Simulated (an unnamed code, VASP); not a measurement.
# SrO: VASP beside the unnamed code

Aim: how closely do two programs agree when they are given the same cell, functional and k mesh? The structure shown is the end of the unnamed-code relaxation below.

Main program and level: unnamed code; plane waves, with VASP 6.6.1 beside it; PBEsol.

### 1. The structure

It takes space group I4/mmm (No. 139, tetragonal). The conventional cell has a = 3.658 Å, b = 3.658 Å, c = 5.096 Å, α = 90.00°, β = 90.00°, γ = 90.00°. Nearest to Sr lie 6 O at 2.55 to 2.59 Å. O has 6 Sr at 2.55 to 2.59 Å nearest. Farther neighbours and most contacts between anions are not listed.

### 2. The unnamed code: relaxation, PBEsol

The unnamed code runs on its PAW soft_1 files.

This run makes the geometry at which the two programs are then compared.

File input.yaml:

```yaml
crystal:
  lattice:
    - [3.65840584, 0.0, 0.0]
    - [0.0, 3.65840584, 0.0]
    - [0.0, 0.0, 5.091806748]
  atoms:
    - { symbol: Sr, position: [0.0, 0.0, 0.0] }
    - { symbol: Sr, position: [0.5, 0.5, 0.5] }
    - { symbol: O, position: [0.0, 0.0, 0.5] }
    - { symbol: O, position: [0.5, 0.5, 0.0] }
kpoints:
  mp_grid: { grid: [8, 8, 6] }
scf:
  occupations: { method: fermi_dirac, width: 0.02 }
hamiltonian:
  xc: pbesol
  pseudopotentials: { kind: paw, paw: { folder: soft_1 }, xc_functional: pbe }
basis:
  ecutwfc: 600
output:
  forces: true
  stress: true
relax:
  f_tol: 0.005
  max_steps: 70
  cell: { stress_tol: 0.02, p_target: 0, fix: [a, b, alpha, beta, gamma] }
```

On the command line:

```
dft run input.yaml --threads 4 --pin off --max-ram 18432MiB --backend cpu --events-out ev --progress --plain --runs-dir out
```

Numbers of over 12 decimals in the logs are rounded to 6 here.

The log of the run:

```text
Engine: dft, aarch64-unknown-linux-gnu
Pseudopotentials: kind: paw
Pseudopotential: Sr, paw, valence charge 10, recommended cutoff 420 eV (normal), soft_1/Sr.paw
Pseudopotential: O, paw, valence charge 6, recommended cutoff 420 eV (normal), soft_1/O.paw
Functional definition: PBEsol
  exchange = pbesol_x
  correlation = pbesol_c
Crystal: 4 atoms, lattice volume = 68.148 Å³
Basis set: ecut = 600 eV, 2293 PW (Γ), exchange–correlation on 60×60×90 points (8 copies of the dense FFT grid, shifted against one another)
Bands: 20, of which v1, the nominal top of the filled ones, is band 16 counted from 1 (15 counted from 0)
Symmetry: 32 space group operations
Space group: I4/mmm (ITA 139), of the structure as read, at distance tolerance 4.1e-5 Å
k-points: 60 of 384
Non-local potential: Sr, projectors of the file, l = 0: 3, l = 1: 2, l = 2: 2
Non-local potential: O, projectors of the file, l = 0: 2, l = 1: 2, l = 2: 1
PAW form: soft (Blöchl's): semilocal exchange-correlation on the pseudo side does not see the compensation charge
PAW frozen core: Sr, regenerated for the run's functional, and the local potential with it (the file was generated under x = pbe(κ = 0.804, μ = 0.219515), c = pbe(β = 0.066725))
PAW frozen core: O, regenerated for the run's functional, and the local potential with it (the file was generated under x = pbe(κ = 0.804, μ = 0.219515), c = pbe(β = 0.066725))
PAW one-centre angular grid: Sr, 110 points (default); XC on 64 Gauss nodes
PAW one-centre angular grid: O, 110 points (default); XC on 64 Gauss nodes
Initial density: superposition of atomic densities (chi_scale 0.1, normalization cell, long waves kept (reshape's long-wave potential 0.00 eV rms))
Initial wavefunctions: pseudopotential atomic-orbital guess
Functional: x = pbesol(κ = 0.804, μ = 0.123457), c = pbesol(β = 0.046)
SCF iter   1: F=—  HF=-8113.383518 eV  |F-HF|=—  |Δ(HF+E_count)|=         —  Δρ=9.82e-2  dr2=5.54e0  ethr=3.10e-3  ⟨swp⟩=9.7  Hψ=8071  notcnv=0
preconditioner: auto → none  [insulator: Δε(μ)=1.747 eV  Ē_g=14.503 eV  σ=0.020 eV  W_gap=1.00  n_scr=14 (ndim 8)  ℏωp=23.8 eV  f_vac=0.000  D(μ)=0.00/eV (n_scr^D=0)  ε∞_Penn≈3.7]
SCF iter   2: F=—  HF=-8112.218517 eV  |F-HF|=—  |Δ(HF+E_count)|=    1.17e0  Δρ=1.58e-2  dr2=1.79e-1  ethr=3.10e-3  ⟨swp⟩=3.6  Hψ=3154  notcnv=0
SCF iter   3: F=—  HF=-8112.252469 eV  |F-HF|=—  |Δ(HF+E_count)|=   3.40e-2  Δρ=7.87e-3  dr2=3.92e-2  ethr=5.61e-4  ⟨swp⟩=2.1  Hψ=1570  notcnv=0
SCF iter   4: F=—  HF=-8112.275435 eV  |F-HF|=—  |Δ(HF+E_count)|=   2.30e-2  Δρ=8.27e-4  dr2=4.06e-4  ethr=1.23e-4  ⟨swp⟩=4.0  Hψ=2429  notcnv=0
SCF iter   5: F=—  HF=-8112.275533 eV  |F-HF|=—  |Δ(HF+E_count)|=   9.77e-5  Δρ=1.20e-4  dr2=3.34e-6  ethr=1.27e-6  ⟨swp⟩=2.0  Hψ=2160  notcnv=0
SCF iter   6: F=—  HF=-8112.275577 eV  |F-HF|=—  |Δ(HF+E_count)|=   4.44e-5  Δρ=1.07e-5  dr2=5.42e-8  ethr=3.13e-10  ⟨swp⟩=6.1  Hψ=5647  notcnv=0
SCF iter   7: F=-8112.275577 eV  HF=-8112.275577 eV  |F-HF|=3.46e-11  |Δ(HF+E_count)|=   1.05e-8  Δρ=1.12e-6  dr2=1.96e-10  ethr=1.69e-10  ⟨swp⟩=3.0  Hψ=4919  notcnv=0
SCF 1 converged in 7 iterations: F = -8112.275577 eV  dr2 = 1.96e-10
  greatest PAW one-centre occupation: 0.987 electrons in one spin orbital (limit 2), on the Sr atom at site 1 (counted from 0), in its partial waves of l = 0
relax step   1: F+E_penalty+E_count = -8112.27557742 eV  Δ(F+E_penalty+E_count) = +0.000e0 eV  max|allowed force component| = 5.941e-30 eV/Å  Δτ_max = 0.0000 Å  P = -1.213 GPa  Ω = 68.148 Å³  fix = [a, b, alpha, beta, gamma]  reactions: a -1.895, b -1.895 GPa  (7 SCF iters, dr2 threshold 1.00e-7 eV, accepted)
[...]
relax step   2: F+E_penalty+E_count = -8112.27559832 eV  Δ(F+E_penalty+E_count) = -2.090e-5 eV  max|allowed force component| = 2.884e-30 eV/Å  Δτ_max = 0.0000 Å  P = -1.314 GPa  Ω = 68.221 Å³  energy of the carried Pulay correction = -2.052e-6 eV  fix = [a, b, alpha, beta, gamma]  reactions: a -1.945, b -1.945 GPa  (6 SCF iters, dr2 threshold 5.79e-8 eV, accepted)
[...]
relax step   3: F+E_penalty+E_count = -8112.27560170 eV  Δ(F+E_penalty+E_count) = -3.379e-6 eV  max|allowed force component| = 2.194e-30 eV/Å  Δτ_max = 0.0000 Å  P = -1.289 GPa  Ω = 68.203 Å³  energy of the carried Pulay correction = -1.541e-6 eV  fix = [a, b, alpha, beta, gamma]  reactions: a -1.933, b -1.933 GPa  (7 SCF iters, dr2 threshold 6.37e-9 eV, accepted)
[...]
relax step   4: F+E_penalty+E_count = -8112.27560304 eV  Δ(F+E_penalty+E_count) = -1.336e-6 eV  max|allowed force component| = 3.143e-30 eV/Å  Δτ_max = 0.0000 Å  P = -1.289 GPa  Ω = 68.203 Å³  fix = [a, b, alpha, beta, gamma]  reactions: a -1.933, b -1.933 GPa  stress off target by 2.25e-4 GPa on what of the cell is left free  SCF on the basis re-selected at this cell (its energy is not comparable with the rows above)  (6 SCF iters)
basis re-selected at this cell: Δ(F+E_penalty+E_count) = -1.336e-6 eV, ΔP = +0.000 GPa vs the last step (what re-selecting the basis moved, of the pressure what is left beyond the Pulay correction that the steps carried, after the strain that the cell walked since its last selection, with what the two solves' SCF thresholds leave and, on support functions, any second-order correction that the steps lacked; it is no m [...]
SCF converged after 6 iterations
Free energy (F): -8112.275603 eV
Harris-Foulkes:  -8112.275603 eV  (|F-HF|=4.55e-12)
Internal energy: -8112.275603 eV  (E = F + TS)
E sigma→0 (E₀):  -8112.275603 eV
Fermi energy:    9.358282 eV
--- Per-component energies (eV) ---
  E_band       = -119.723634
  E_kinetic    = 805.884368
  E_local      = -1763.213924  (includes V_loc(G=0)·N_el)
  E_nonlocal   = 574.233671
  E_hartree    = 465.845966
  E_xc         = -492.687989
  E_vxc        = -497.192254  (∫ρ·V_xc dr)
  E_paw        = -5592.789067  (= ΣΔE_a)
  E_vpaw       = -171.127824  (= ΣTr[D̂ρ^β])
  E_aug_tail   = 0.000369  (compensation charges beyond the density's cutoff)
  E_ewald      = -2109.888268
  E_core_change = 0.339272  (= ΣΔE_core)
  E_smearing   = -0.000000  (= −TS)
  E_closure    = 0.000000  (closes the sum)
  Σ components = -8112.275603   (vs F -8112.275603, Δ=0.00e0)
--- Forces (eV/Å), atoms counted from 1 ---
  atom   1  Sr     0.00000000    -0.00000000     0.00000000
  atom   2  Sr     0.00000000     0.00000000     0.00000000
  atom   3  O      0.00000000     0.00000000     0.00000000
  atom   4  O      0.00000000    -0.00000000     0.00000000
  max |Σ_I F_I| component: 6.56e-30 eV/Å
--- Stress (GPa, compression-positive) ---
       -1.932669      -0.000000       0.000000
       -0.000000      -1.932669       0.000000
        0.000000       0.000000      -0.000225
  P = ⅓ Tr σ = -1.2885 GPa (-12.885 kbar)
--- Relaxed structure (3 steps of the walk, 3 accepted, 1 SCFs on fresh bases) ---
  F+E_penalty+E_count = -8112.27560304 eV   max|allowed force component| = 3.143e-30 eV/Å   (the final SCF, on the basis selected at the relaxed cell)
  cell:  # Å, volume = 68.2030 Å³
    - [3.65840584, 0, 0.0]
    - [0, 3.65840584, 0.0]
    - [0.0, 0.0, 5.095884]
  atoms:
    - { symbol: Sr, position: [0, 0, 0] }
    - { symbol: Sr, position: [0.5, 0.5, 0.5] }
    - { symbol: O, position: [0, 0, 0.5] }
    - { symbol: O, position: [0.5, 0.5, 0] }
```

Together with a second run for the bands (not shown), it took 9.9 s on 4 threads of Arm Neoverse V2, shared host.

### 3. VASP: single point, PBEsol

The same cell, functional, mesh and smearing now go to VASP, with its own data sets.

Lines of VASP's logs that name or quote its potential files are left out.

File INCAR:

```
PREC = Accurate
ENCUT = 520
EDIFF = 1E-6
ISMEAR = -1
SIGMA = 0.02
LREAL = F
LASPH = T
NELM = 80
ALGO = Normal
ISIF = 2
LWAVE = F
LCHARG = T
GGA = PS
LELF = T
LVHAR = T
NBANDS = 24
```

File POSCAR:

```
SrO
1.0
    3.6584058400      0.0000000000      0.0000000000
    0.0000000000      3.6584058400      0.0000000000
    0.0000000000      0.0000000000      5.0958843213
Sr O
2 2
Direct
    0.0000000000      0.0000000000      0.0000000000
    0.5000000000      0.5000000000      0.5000000000
    0.0000000000      0.0000000000      0.5000000000
    0.5000000000      0.5000000000      0.0000000000
```

File KPOINTS:

```
regular mesh
0
Gamma
  8 8 6
```

Potentials, in the order of the species: Sr_sv and O (PBE family, release 64).

On the command line:

```
mpirun -np 1 vasp_std > vasp.out
```

The log of the run:

```text
[banner, memory and clock lines left out]
POSCAR found type information on POSCAR SrO
 POSCAR found :  2 types and       4 ions
|                                                                             |
|                                                                             |
|     You enforced a specific xc type in the INCAR file but a different       |
|     [... a line on the potential file left out ...]
|     I HOPE YOU KNOW WHAT YOU ARE DOING!                                     |
|                                                                             |

 LDA part: xc-table for (Slater+PW92), standard interpolation
 POSCAR, INCAR and KPOINTS ok, starting setup
 FFT: planning ... GRIDC
 FFT: planning ... GRID_SOFT
 FFT: planning ... GRID
 WAVECAR not read
 entering main loop
N       E                     dE             d eps       ncg     rms          rms(c)
DAV:   1     0.177338564621E+03    0.17734E+03   -0.16886E+04  2880   0.130E+03
DAV:   2    -0.185925223861E+02   -0.19593E+03   -0.18406E+03  3936   0.284E+02
DAV:   3    -0.289609878813E+02   -0.10368E+02   -0.10297E+02  4536   0.586E+01
DAV:   4    -0.292243413901E+02   -0.26335E+00   -0.26326E+00  3808   0.753E+00
DAV:   5    -0.292265408412E+02   -0.21995E-02   -0.21994E-02  4008   0.771E-01    0.240E+01
DAV:   6    -0.254998236156E+02    0.37267E+01   -0.18122E+01  3480   0.229E+01    0.292E+01
DAV:   7    -0.253551658358E+02    0.14466E+00   -0.14324E+00  3736   0.651E+00    0.193E+01
DAV:   8    -0.252899801761E+02    0.65186E-01   -0.59583E-01  2992   0.509E+00    0.163E+00
DAV:   9    -0.252729117084E+02    0.17068E-01   -0.69218E-02  4280   0.167E+00    0.463E-01
DAV:  10    -0.252742223337E+02   -0.13106E-02   -0.62145E-03  3584   0.424E-01    0.211E-01
DAV:  11    -0.252743112810E+02   -0.88947E-04   -0.83629E-04  3656   0.157E-01    0.213E-02
DAV:  12    -0.252743432924E+02   -0.32011E-04   -0.75950E-05  3720   0.467E-02    0.329E-02
DAV:  13    -0.252743406835E+02    0.26088E-05   -0.71717E-06  3032   0.183E-02    0.108E-02
DAV:  14    -0.252743407271E+02   -0.43523E-07   -0.13840E-06  2200   0.761E-03
   1 F= -.25274341E+02 E0= -.25274341E+02  d E =-.346229E-10
```

Hardware: 1 MPI rank of an x86-64 processor (model not recorded), shared host.

OUTCAR, selected parts (step 3):

```text
 ion  position               nearest neighbor table
   1  0.000  0.000  0.000-   3 2.55   3 2.55   4 2.59   4 2.59   4 2.59   4 2.59   2 3.63   2 3.63
                             2 3.63   2 3.63   2 3.63   2 3.63   2 3.63   2 3.63
   2  0.500  0.500  0.500-   4 2.55   4 2.55   3 2.59   3 2.59   3 2.59   3 2.59   1 3.63   1 3.63
                             1 3.63   1 3.63   1 3.63   1 3.63   1 3.63   1 3.63
   3  0.000  0.000  0.500-   1 2.55   1 2.55   2 2.59   2 2.59   2 2.59   2 2.59
   4  0.500  0.500  0.000-   2 2.55   2 2.55   1 2.59   1 2.59   1 2.59   1 2.59

   2 primitive cells build up your supercell.

   2 primitive cells build up your supercell.

----------------------------------------------------------------------------------------

  volume of cell :      34.1015

  direct lattice vectors                    reciprocal lattice vectors
    -1.829202920 -1.829202920 -2.547942161    -0.000000000 -0.273343102 -0.196236794
     1.829202920  1.829202920 -2.547942161     0.273343102 -0.000000000 -0.196236794
     1.829202920 -1.829202920  2.547942161     0.273343102 -0.273343102  0.000000000

 Following reciprocal coordinates:
            Coordinates               Weight
  0.000000  0.000000  0.000000      1.000000
  0.125000  0.000000  0.000000      4.000000
  0.250000  0.000000  0.000000      4.000000
  0.375000  0.000000  0.000000      4.000000
  0.500000  0.000000  0.000000      2.000000
  0.125000  0.125000  0.000000      4.000000
  0.250000  0.125000  0.000000      8.000000
[...]
10     -12.1720      2.00000
     11       0.8426      2.00000
     12       1.0735      2.00000
     13       1.3434      2.00000
     14       1.3434      2.00000
     15       1.4145      2.00000
     16       1.4145      2.00000
     17       4.7296      0.00000
     18       5.6513      0.00000
     19       7.3410      0.00000
     20       7.9047      0.00000
     21       7.9047      0.00000
     22       8.8931      0.00000
     23       9.8148      0.00000
     24      10.3549      0.00000

 k-point    17 :       0.1250    0.0000    0.1667
  band No.  band energies     occupation
      1     -30.7489      2.00000
      2     -30.5998      2.00000
      3     -14.1125      2.00000
      4     -13.9635      2.00000
      5     -13.0298      2.00000
      6     -12.7714      2.00000
      7     -12.4583      2.00000
      8     -12.4402      2.00000
      9     -12.3946      2.00000
     10     -12.0424      2.00000
     11       0.7957      2.00000
     12       0.8996      2.00000
     13       1.0867      2.00000
     14       1.1973      2.00000
     15       1.2164      2.00000
     16       1.2430      2.00000
     17       5.1489      0.00000
     18       6.1221      0.00000
     19       7.4305      0.00000
     20       8.0097      0.00000
     21       8.0370      0.00000
     22       9.1501      0.00000
     23      10.1629      0.00000
     24      10.5141      0.00000

 k-point    18 :       0.2500    0.0000    0.1667
  band No.  band energies     occupation
      1     -30.7157      2.00000
      2     -30.6011      2.00000
      3     -14.4254      2.00000
      4     -14.3336      2.00000
      5     -13.0275      2.00000
      6     -12.7022      2.00000
      7     -12.4870      2.00000
      8     -12.4601      2.00000
      9     -11.9749      2.00000
     10     -11.7592      2.00000
     11       0.3148      2.00000
     12       0.3917      2.00000
     13       0.8631      2.00000
     14       0.8638      2.00000
     15       0.8678      2.00000
     16       1.0655      2.00000
     17       6.2167      0.00000
     18       7.1473      0.00000
     19       7.3353      0.00000
     20       8.4252      0.00000
     21       8.8032      0.00000
     22       9.1140      0.00000
     23      10.4615      0.00000
     24      10.9962      0.00000

 k-point    19 :       0.3750    0.0000    0.1667
  band No.  band energies     occupation
      1     -30.6735      2.00000
      2     -30.6112      2.00000
      3     -14.6823      2.00000
      4     -14.6365      2.00000
      5     -12.9077      2.00000
      6     -12.6131      2.00000
      7     -12.5987      2.00000
      8     -12.4807      2.00000
      9     -11.6555      2.00000
     10     -11.5439      2.00000
     11      -0.1803      2.00000
     12      -0.1139      2.00000
     13       0.5374      2.00000
     14       0.5479      2.00000
     15       0.8301      2.00000
     16       0.9448      2.00000
     17       7.3530      0.00000
     18       7.5194      0.00000
     19       8.1721      0.00000
     20       8.3967      0.00000
     21       9.0402      0.00000
     22       9.8587      0.00000
     23      10.6546      0.00000
     24      10.7407      0.00000

 [... further k-points ...]

------------------------ aborting loop because EDIFF is reached ----------------------------------------

  FORCE on cell =-STRESS in cart. coord.  units (eV):
  Direction    XX          YY          ZZ          XY          YZ          ZX
  --------------------------------------------------------------------------------------
  augment    20.14002    20.14002    20.28121    -0.00000     0.00000    -0.00000
  -------------------------------------------------------------------------------------
  Total       -0.5885792     -0.5885792      0.2831030      0.0000000      0.0000000      0.0000000
  in kB      -13.8264969    -13.8264969      6.6504609      0.0000000      0.0000000      0.0000000
  external PRESSURE =      -7.0008443 kB  Pullay stress =       0.0000000 kB

 VOLUME and BASIS-vectors are now :
 -----------------------------------------------------------------------------
  energy-cutoff  :      520.00
  volume of cell :       68.20
      direct lattice vectors                 reciprocal lattice vectors
     3.658405840  0.000000000  0.000000000     0.273343102  0.000000000  0.000000000
     0.000000000  3.658405840  0.000000000     0.000000000  0.273343102  0.000000000
     0.000000000  0.000000000  5.095884321     0.000000000  0.000000000  0.196236794

 POSITION                                       TOTAL-FORCE (eV/Angst)
 -----------------------------------------------------------------------------------
      0.00000      0.00000      0.00000        -0.000000     -0.000000     -0.000000
      1.82920      1.82920      2.54794         0.000000      0.000000     -0.000000
      0.00000      0.00000      2.54794        -0.000000     -0.000000     -0.000000
      1.82920      1.82920      0.00000         0.000000      0.000000      0.000000
 -----------------------------------------------------------------------------------
    total drift:                                0.000000      0.000000      0.000000

  FREE ENERGIE OF THE ION-ELECTRON SYSTEM (eV)
  ---------------------------------------------------
  free  energy   TOTEN  =       -25.2743407271 eV

  energy  without entropy=      -25.2743407270  energy(sigma->0) =      -25.27434073

[... 5 further parts left out ...]
```

The run ends at a pressure of -0.70 GPa.

### 4. Differences

Known differences besides the potentials themselves: the cutoff is 600 eV in the unnamed code and 520 eV in VASP; the unnamed code makes its cores anew for this functional, VASP keeps those of its PBE data sets; the unnamed code's pressure holds a Pulay correction, VASP's none. Total energies have different zeros and are not compared.

The two programs side by side:

| quantity | unnamed code | VASP | difference |
| --- | --- | --- | --- |
| pressure (GPa) | -1.29 | -0.70 | -0.59 |
| gap on the k mesh (eV) | 3.133 | 3.084 | +0.050 |

A gap on the mesh is an upper bound, since the band edges may lie between its points.

### 5. Outcome

* difference in gap on the k mesh (single point, PBEsol): 0.050 eV
* difference in pressure (single point, PBEsol): -0.59 GPa

**Reading.** The difference in gap on the k mesh is 0.050 eV (single point, PBEsol), within the 0.08 eV picked in this series as the mark of a large difference. How closely two codes agree says nothing of how well the functional describes the real material.

[Lines on the potential files, build, host, timing and source positions are cut from VASP's logs without a mark.]

[Logs are printed without paths, hosts, clocks, repeated set-up lines and the standing remarks that a program may print on its own settings, such as how far it seeks lower states.]

[Hosts, paths, dates, database ids (printed as entryN), source tags and the programs' standing remarks are cut or masked in the printed files.]

[VASP runs that did not converge can be left out without a line of their own.]
